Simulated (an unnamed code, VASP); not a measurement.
## SiTe2: VASP beside the unnamed code

Aim: how closely do two programs agree when they are given the same cell, functional and k mesh? The cell is taken from a series of runs on this material, whose earlier steps may have relaxed, scaled, displaced or heated it; both programs get it as it stands.

Calculated with the unnamed code; plane waves, with VASP 6.6.1 beside it; LDA.

**1. The starting structure**

The cell holds 3 atoms: 1 Si and 2 Te. Its edges and angles: a = 3.509 Å, b = 3.509 Å, c = 16.600 Å, α = 90.0°, β = 90.0°, γ = 120.0°. Vacuum lies along c.

**2. VASP: zone-centre phonons, LDA**

Second derivatives magnify differences that forces hide, and they need a tight electronic threshold.

Lines of VASP's logs that name or quote its potential files are left out.

INCAR

```
SYSTEM = SiTe2
PREC = Accurate
ENCUT = 500
EDIFF = 1E-08
NELM = 120
ISMEAR = 0
SIGMA = 0.27211
LREAL = .FALSE.
ALGO = Normal
GGA = PW92
NBANDS = 14
LORBIT = 11
LWAVE = .FALSE.
LCHARG = .FALSE.
ISIF = 2
IBRION = 8
LASPH = .TRUE.
GGA_COMPAT = .FALSE.
NELMDL = -8
KPAR = 2
```

POSCAR

```
SiTe2
1.0
    3.5089510200      0.0000000000      0.0000000000
   -1.7544755103      3.0388407238      0.0000000000
    0.0000000000      0.0000000000     16.6000000112
Si Te
1 2
Direct
    0.3333333333      0.6666666667      0.5000000000
    0.6666666666      0.3333333334      0.6132238463
    0.6666666666      0.3333333334      0.3867761537
```

KPOINTS

```
Automatic mesh
0
Gamma
12 12 1
0 0 0
```

The projector-augmented-wave data sets are Si and Te (LDA family, release 64).

Launch:

```console
> mpirun -np 2 vasp_std
```

Output:

```text
[banner, memory and clock lines left out]
running    2 mpi-ranks, on    1 nodes
 distrk:  each k-point on    1 cores,    2 groups
 distr:  one band on    1 cores,    1 groups

 POSCAR found type information on POSCAR SiTe
 POSCAR found :  2 types and       3 ions
|                                                                             |
|               ----> ADVICE to this user running VASP <----                  |
|                                                                             |
|     You enforced a specific xc type in the INCAR file but a different       |
|     [... a line on the potential file left out ...]
|     I HOPE YOU KNOW WHAT YOU ARE DOING!                                     |
|                                                                             |

 LDA part: xc-table for (Slater(with rela. corr.)+PW92), standard interpolation
 POSCAR, INCAR and KPOINTS ok, starting setup
 FFT: planning ... GRIDC
 FFT: planning ... GRID_SOFT
 FFT: planning ... GRID
 WAVECAR not read
 entering main loop
       N       E                     dE             d eps       ncg     rms          rms(c)
DAV:   1     0.833893203390E+02    0.83389E+02   -0.50684E+03   532   0.816E+02
DAV:   2    -0.555424918039E+01   -0.88944E+02   -0.81092E+02   802   0.136E+02
DAV:   3    -0.125973334604E+02   -0.70431E+01   -0.68881E+01   696   0.436E+01
DAV:   4    -0.128115013137E+02   -0.21417E+00   -0.21375E+00   776   0.902E+00
DAV:   5    -0.128174149137E+02   -0.59136E-02   -0.59135E-02   828   0.149E+00
DAV:   6    -0.128174834040E+02   -0.68490E-04   -0.68490E-04   798   0.139E-01
DAV:   7    -0.128174863605E+02   -0.29564E-05   -0.29564E-05   840   0.257E-02
DAV:   8    -0.128174864167E+02   -0.56288E-07   -0.56237E-07   800   0.289E-03    0.956E+00
DAV:   9    -0.127046931614E+02    0.11279E+00   -0.13113E-01   640   0.269E+00    0.523E+00
DAV:  10    -0.126856154944E+02    0.19078E-01   -0.53717E-02   714   0.126E+00    0.873E-01
DAV:  11    -0.126852522606E+02    0.36323E-03   -0.36713E-03   702   0.386E-01    0.293E-01
DAV:  12    -0.126851359228E+02    0.11634E-03   -0.65146E-04   694   0.148E-01    0.954E-02
DAV:  13    -0.126851898759E+02   -0.53953E-04   -0.59718E-05   664   0.511E-02    0.206E-02
DAV:  14    -0.126852617443E+02   -0.71868E-04   -0.66959E-05   598   0.350E-02    0.267E-02
DAV:  15    -0.126853706885E+02   -0.10894E-03   -0.29298E-05   598   0.264E-02    0.930E-03
DAV:  16    -0.126854264600E+02   -0.55771E-04   -0.32593E-05   664   0.232E-02    0.821E-03
DAV:  17    -0.126854805620E+02   -0.54102E-04   -0.15501E-06   676   0.636E-03    0.309E-03
DAV:  18    -0.126855527160E+02   -0.72154E-04   -0.46323E-06   628   0.704E-03    0.609E-03
DAV:  19    -0.126855802622E+02   -0.27546E-04   -0.61052E-07   628   0.328E-03    0.319E-03
DAV:  20    -0.126855933847E+02   -0.13123E-04   -0.37245E-07   622   0.234E-03    0.285E-03
DAV:  21    -0.126855958839E+02   -0.24992E-05   -0.77670E-08   622   0.111E-03    0.844E-04
DAV:  22    -0.126855961308E+02   -0.24682E-06   -0.39095E-09   522   0.320E-04    0.444E-04
DAV:  23    -0.126855963902E+02   -0.25947E-06   -0.88753E-09   536   0.305E-04    0.105E-04
DAV:  24    -0.126855963950E+02   -0.47355E-08   -0.22354E-10   540   0.774E-05
   1 F= -.12685596E+02 E0= -.12655649E+02  d E =-.598940E-01
 Linear response reoptimize wavefunctions to high precision
DAV:   1    -0.126855963987E+02   -0.37357E-08   -0.12143E-10   498   0.532E-05
DAV:   2    -0.126855963988E+02   -0.57298E-10   -0.89479E-12   500   0.235E-05
 Linear response DOF=           4
 Linear response progress:
  Degree of freedom:   1/  4
       N       E                     dE             d eps       ncg     rms          rms(c)
RMM:   1    -0.164626536005E-01   -0.16463E-01    0.26224E-03  4715   0.745E-01
RMM:   2    -0.148978330220E-01    0.15648E-02   -0.96618E-04  3265   0.174E-01    0.679E-02
RMM:   3    -0.148974983559E-01    0.33467E-06   -0.45232E-05  3318   0.416E-02    0.379E-02
RMM:   4    -0.149291641657E-01   -0.31666E-04   -0.16063E-05  3287   0.224E-02    0.429E-03
RMM:   5    -0.149252566116E-01    0.39076E-05   -0.79583E-07  3536   0.590E-03    0.158E-03
RMM:   6    -0.149212137028E-01    0.40429E-05   -0.59502E-08  3587   0.143E-03    0.580E-04
RMM:   7    -0.149212328167E-01   -0.19114E-07   -0.82413E-09  3621   0.454E-04    0.128E-04
RMM:   8    -0.149218198138E-01   -0.58700E-06   -0.33648E-09  3651   0.205E-04    0.346E-05
RMM:   9    -0.149217263567E-01    0.93457E-07    0.48928E-09  3693   0.565E-05    0.140E-05
RMM:  10    -0.149216949696E-01    0.31387E-07    0.85934E-09  3782   0.201E-05    0.308E-06
RMM:  11    -0.149216999090E-01   -0.49394E-08   -0.10345E-09  3625   0.908E-06    0.783E-07
 first order change of Fermi-energy   0.54077E-04
 force on displaced ion       1 direction 1 :  -2.751   0.000   0.000
 Linear response progress:
  Degree of freedom:   2/  4
       N       E                     dE             d eps       ncg     rms          rms(c)
RMM:   1    -0.347476809191E-01   -0.34748E-01    0.54235E-02  1313   0.989E-01
RMM:   2    -0.322322399523E-01    0.25154E-02   -0.26547E-03   859   0.298E-01    0.175E-01
RMM:   3    -0.322630828302E-01   -0.30843E-04   -0.30764E-04   868   0.839E-02    0.796E-02
RMM:   4    -0.322946887859E-01   -0.31606E-04   -0.51401E-06   923   0.275E-02    0.301E-02
RMM:   5    -0.322972520652E-01   -0.25633E-05   -0.55483E-05   901   0.167E-02    0.950E-03
RMM:   6    -0.323032011620E-01   -0.59491E-05   -0.38170E-06   902   0.615E-03    0.359E-03
RMM:   7    -0.322994859015E-01    0.37153E-05    0.14385E-06   906   0.208E-03    0.638E-04
RMM:   8    -0.323008544018E-01   -0.13685E-05   -0.32164E-07   908   0.837E-04    0.348E-04
RMM:   9    -0.323014835198E-01   -0.62912E-06   -0.24507E-08   936   0.663E-04    0.229E-04
RMM:  10    -0.323009021285E-01    0.58139E-06   -0.15669E-07   992   0.491E-04    0.118E-04
RMM:  11    -0.323008203902E-01    0.81738E-07    0.73909E-08   955   0.534E-04    0.664E-05
RMM:  12    -0.323008825928E-01   -0.62203E-07   -0.20864E-07  1007   0.199E-04    0.288E-05
RMM:  13    -0.323008653569E-01    0.17236E-07   -0.11485E-07  1003   0.683E-05    0.199E-05
RMM:  14    -0.323008588484E-01    0.65085E-08   -0.75053E-08   965   0.588E-05    0.513E-06
 first order change of Fermi-energy   0.46883E-04
 force on displaced ion       1 direction 3 :   0.000   0.000  -3.205
 Linear response progress:
  Degree of freedom:   3/  4
       N       E                     dE             d eps       ncg     rms          rms(c)
RMM:   1    -0.384977775755E-01   -0.38498E-01    0.20629E-02  4904   0.984E-01
RMM:   2    -0.378235284369E-01    0.67425E-03   -0.15885E-03  3352   0.253E-01    0.458E-02
RMM:   3    -0.378328655911E-01   -0.93372E-05   -0.77999E-05  3458   0.577E-02    0.347E-02
RMM:   4    -0.378335351380E-01   -0.66955E-06   -0.66359E-06  3524   0.178E-02    0.200E-02
RMM:   5    -0.378398309145E-01   -0.62958E-05   -0.10809E-06  3454   0.930E-03    0.224E-03
RMM:   6    -0.378368572037E-01    0.29737E-05   -0.29449E-07  3691   0.268E-03    0.894E-04
RMM:   7    -0.378351233570E-01    0.17338E-05   -0.64505E-08  3653   0.628E-04    0.342E-04
RMM:   8    -0.378348027722E-01    0.32058E-06   -0.13235E-07  3826   0.218E-04    0.185E-04
RMM:   9    -0.378349311625E-01   -0.12839E-06   -0.11184E-07  3821   0.900E-05    0.570E-05
RMM:  10    -0.378350383325E-01   -0.10717E-06    0.13069E-08  3897   0.378E-05    0.858E-06
RMM:  11    -0.378350474116E-01   -0.90791E-08    0.15577E-08  3877   0.161E-05    0.177E-06
 first order change of Fermi-energy   0.14913E-03
 force on displaced ion       2 direction 1 :  -1.471  -0.000  -0.000
 Linear response progress:
  Degree of freedom:   4/  4
       N       E                     dE             d eps       ncg     rms          rms(c)
RMM:   1    -0.838676532054E-01   -0.83868E-01    0.56166E-02  1219   0.112E+00
RMM:   2    -0.826751922840E-01    0.11925E-02   -0.29220E-03   866   0.324E-01    0.925E-02
RMM:   3    -0.826338589185E-01    0.41333E-04   -0.19874E-04   874   0.859E-02    0.680E-02
RMM:   4    -0.825948097449E-01    0.39049E-04   -0.35838E-05   921   0.310E-02    0.296E-02
RMM:   5    -0.825795837956E-01    0.15226E-04   -0.43424E-06   925   0.145E-02    0.952E-03
RMM:   6    -0.825790016687E-01    0.58213E-06   -0.14176E-06   907   0.553E-03    0.701E-03
RMM:   7    -0.825791113138E-01   -0.10965E-06    0.31626E-07   942   0.242E-03    0.102E-03
RMM:   8    -0.825800205853E-01   -0.90927E-06   -0.79425E-08   933   0.799E-04    0.696E-04
RMM:   9    -0.825814025931E-01   -0.13820E-05   -0.14423E-07   936   0.735E-04    0.424E-04
RMM:  10    -0.825817967411E-01   -0.39415E-06   -0.25251E-08  1003   0.235E-04    0.156E-04
RMM:  11    -0.825833730123E-01   -0.15763E-05   -0.67948E-08   957   0.591E-04    0.268E-04
RMM:  12    -0.825835156695E-01   -0.14266E-06   -0.27403E-08  1026   0.168E-04    0.149E-04
RMM:  13    -0.825837350217E-01   -0.21935E-06   -0.78034E-08  1015   0.308E-04    0.675E-05
RMM:  14    -0.825837279059E-01    0.71159E-08   -0.10798E-07  1028   0.137E-04    0.776E-05
RMM:  15    -0.825836930213E-01    0.34885E-07   -0.83901E-08   975   0.916E-05    0.264E-05
RMM:  16    -0.825837061563E-01   -0.13135E-07   -0.17470E-09  1020   0.328E-05    0.925E-06
RMM:  17    -0.825837167144E-01   -0.10558E-07    0.18580E-09   952   0.276E-05    0.258E-06
RMM:  18    -0.825837206680E-01   -0.39536E-08    0.26271E-08   900   0.186E-05    0.205E-06
 first order change of Fermi-energy   0.46035E+00
 force on displaced ion       2 direction 3 :   0.000  -0.000  -4.554
 Linear response finished
```

OUTCAR, selected parts (step 2):

```text
ion  position               nearest neighbor table
   1  0.333  0.667  0.500-   2 2.76   3 2.76   2 2.76   3 2.76   2 2.76   3 2.76
   2  0.667  0.333  0.613-   1 2.76   1 2.76   1 2.76
   3  0.667  0.333  0.387-   1 2.76   1 2.76   1 2.76

  LATTYP: Found a hexagonal cell.
 ALAT       =     3.5089510200
 C/A-ratio  =     4.7307585420

 Subroutine GETGRP returns: Found 12 space group operations
 (whereof 12 operations were pure point group operations)

The static configuration has the point symmetry D_3h.

 Found     19 irreducible k-points:

   k-points           NKPTS =     19   k-points in BZ     NKDIM =     19   number of bands    NBANDS=     14

   dimension x,y,z NGX =    28 NGY =   28 NGZ =  126
   dimension x,y,z NGXF=    56 NGYF=   56 NGZF=  252

   ENCUT  =  500.0 eV  36.75 Ry    6.06 a.u.   6.40  6.40 30.27*2*pi/ulx,y,z

   NELECT =      16.0000    total number of electrons

 k-points in reciprocal lattice and weights: Automatic mesh
   0.00000000  0.00000000  0.00000000       0.007
   0.08333333  0.00000000  0.00000000       0.042
   0.16666667  0.00000000  0.00000000       0.042
   0.25000000  0.00000000  0.00000000       0.042
   0.33333333  0.00000000  0.00000000       0.042
   0.41666667  0.00000000  0.00000000       0.042
   0.50000000  0.00000000  0.00000000       0.021
   0.08333333  0.08333333  0.00000000       0.042
   0.16666667  0.08333333  0.00000000       0.083
[...]
0.33333333  0.25000000  0.00000000       0.083
   0.33333333  0.33333333  0.00000000       0.014

 average (electrostatic) potential at core
       1 -91.1382       2 -94.9698       3 -94.9698

  Total       -0.1714040     -0.1714040      0.0596441      0.0000000      0.0000000     -0.0000000
  in kB       -1.5514519     -1.5514519      0.5398644      0.0000000      0.0000000     -0.0000000
  external PRESSURE =      -0.8543464 kB  Pullay stress =       0.0000000 kB

  energy-cutoff  :      500.00
  volume of cell :      177.01
      direct lattice vectors                 reciprocal lattice vectors
     3.508951020  0.000000000  0.000000000     0.284985454  0.164536429  0.000000000
    -1.754475510  3.038840724  0.000000000     0.000000000  0.329072857  0.000000000
     0.000000000  0.000000000 16.600000011     0.000000000  0.000000000  0.060240964

 POSITION                                       TOTAL-FORCE (eV/Angst)
 -----------------------------------------------------------------------------------
     -0.00000      2.02589      8.30000        -0.000000      0.000000      0.000000
      1.75448      1.01295     10.17952         0.000000      0.000000      0.017195
      1.75448      1.01295      6.42048        -0.000000      0.000000     -0.017195
 -----------------------------------------------------------------------------------
    total drift:                                0.000000     -0.000000     -0.000000

 Eigenvectors and eigenvalues of the dynamical matrix
 ----------------------------------------------------

   1 f  =    5.563961 THz    34.959399 2PiTHz  185.593769 cm-1    23.010684 meV
             X         Y         Z           dx          dy          dz
     -0.000000  2.025894  8.300000    -0.000000    0.000000   -0.949101
      1.754476  1.012947 10.179516     0.000000   -0.000000    0.222719
      1.754476  1.012947  6.420484     0.000000   -0.000000    0.222719

   2 f  =    5.154692 THz    32.387883 2PiTHz  171.942007 cm-1    21.318082 meV
             X         Y         Z           dx          dy          dz
     -0.000000  2.025894  8.300000    -0.810900    0.493310    0.000000
      1.754476  1.012947 10.179516     0.190160   -0.115683    0.000000
      1.754476  1.012947  6.420484     0.190160   -0.115683   -0.000000

   3 f  =    5.154692 THz    32.387883 2PiTHz  171.942007 cm-1    21.318082 meV
             X         Y         Z           dx          dy          dz
     -0.000000  2.025894  8.300000    -0.493310   -0.810900   -0.000000
      1.754476  1.012947 10.179516     0.115683    0.190160    0.000000
      1.754476  1.012947  6.420484     0.115683    0.190160    0.000000

   4 f  =    3.791179 THz    23.820683 2PiTHz  126.460134 cm-1    15.679051 meV
             X         Y         Z           dx          dy          dz
     -0.000000  2.025894  8.300000     0.000000   -0.000000    0.000000
      1.754476  1.012947 10.179516    -0.000000    0.000000    0.707107
      1.754476  1.012947  6.420484     0.000000   -0.000000   -0.707107

   5 f  =    1.732929 THz    10.888315 2PiTHz   57.804296 cm-1     7.166816 meV
             X         Y         Z           dx          dy          dz
     -0.000000  2.025894  8.300000    -0.000000    0.000000    0.000000
      1.754476  1.012947 10.179516    -0.604100    0.367509   -0.000000
      1.754476  1.012947  6.420484     0.604100   -0.367509    0.000000

   6 f  =    1.732929 THz    10.888315 2PiTHz   57.804296 cm-1     7.166816 meV
             X         Y         Z           dx          dy          dz
     -0.000000  2.025894  8.300000    -0.000000    0.000000    0.000000
      1.754476  1.012947 10.179516    -0.367509   -0.604100    0.000000
      1.754476  1.012947  6.420484     0.367509    0.604100   -0.000000

   7 f/i=    0.000461 THz     0.002899 2PiTHz    0.015393 cm-1     0.001908 meV
             X         Y         Z           dx          dy          dz
     -0.000000  2.025894  8.300000     0.178892    0.259007    0.000000
      1.754476  1.012947 10.179516     0.381426    0.552242    0.000000
      1.754476  1.012947  6.420484     0.381426    0.552242    0.000000

   8 f/i=    0.000461 THz     0.002899 2PiTHz    0.015393 cm-1     0.001908 meV
             X         Y         Z           dx          dy          dz
     -0.000000  2.025894  8.300000    -0.259007    0.178892   -0.000000
      1.754476  1.012947 10.179516    -0.552242    0.381426   -0.000000
      1.754476  1.012947  6.420484    -0.552242    0.381426   -0.000000

   9 f/i=    0.000628 THz     0.003945 2PiTHz    0.020941 cm-1     0.002596 meV
             X         Y         Z           dx          dy          dz
     -0.000000  2.025894  8.300000    -0.000000    0.000000    0.314973
      1.754476  1.012947 10.179516    -0.000000    0.000000    0.671116
      1.754476  1.012947  6.420484    -0.000000    0.000000    0.671116

 ELASTIC MODULI CONTR FROM IONIC RELAXATION (kBar)
 Direction    XX          YY          ZZ          XY          YZ          ZX
 --------------------------------------------------------------------------------
 XX         -58.4002    -13.3129   -130.9193      0.0000      0.0000      0.0000
 YY         -13.3129    -58.4002   -130.9193      0.0000     -0.0000     -0.0000
 ZZ        -130.9193   -130.9193   -478.0119      0.0000      0.0000      0.0000
 XY           0.0000      0.0000      0.0000    -22.5437      0.0000     -0.0000
 YZ           0.0000     -0.0000      0.0000      0.0000     -8.6360      0.0000
 ZX           0.0000     -0.0000      0.0000     -0.0000      0.0000   -163.3597
 --------------------------------------------------------------------------------
```

[end of part 1 of 2]

[Lines on the potential files, build, host, timing and source positions are cut from VASP's logs without a mark.]

[Logs are printed without paths, hosts, clocks, repeated set-up lines and the standing remarks that a program may print on its own settings, such as how far it seeks lower states.]

[Hosts, paths, dates, database ids (printed as entryN), source tags and the programs' standing remarks are cut or masked in the printed files.]

[VASP runs that did not converge can be left out without a line of their own.]
